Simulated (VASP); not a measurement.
Given:

```
CELL_PARAMETERS angstrom
      1.43565     0.82887     6.11699
     -1.43565     0.82887     6.11699
      0.00000    -1.65774     6.11699
ATOMIC_POSITIONS crystal
  Li 0.50000 0.50000 0.50000
  Ag 0.00000 0.00000 0.00000
  F  0.11034 0.11034 0.11034
  F  0.88966 0.88966 0.88966
```

Level of theory: LDA (Ceperley-Alder, Perdew-Zunger) with spin-orbit coupling, VASP's LDA PAW potentials (set 64) (plane waves; VASP). Numerical set-up: 520 eV cut-off, 8×8×8 Γ-centred mesh, Gaussian smearing of 0.050 eV, potentials Li_sv Ag F.

**Question.** The job: LiAgF₂ (space group R-3m), 4 atoms, LDA+SOC, static run, 520 eV, 8×8×8 Γ-centred mesh, followed in the same run by bands along 7 high-symmetry lines with 7 k-points each. Roughly how much core time does it take on a busy server core?

**Answer.** About 10 core-minutes (one run on a shared machine, a rough figure). The mesh had 65 irreducible k-points, besides those on the band lines; the run had 36 bands, up to 2420 plane waves and 14 electronic steps.

The structure comes from a computed database's LiAgF2 entry (R-3m); how it stands against other phases isn't given here. It was relaxed first, which changed the volume by -15 %.
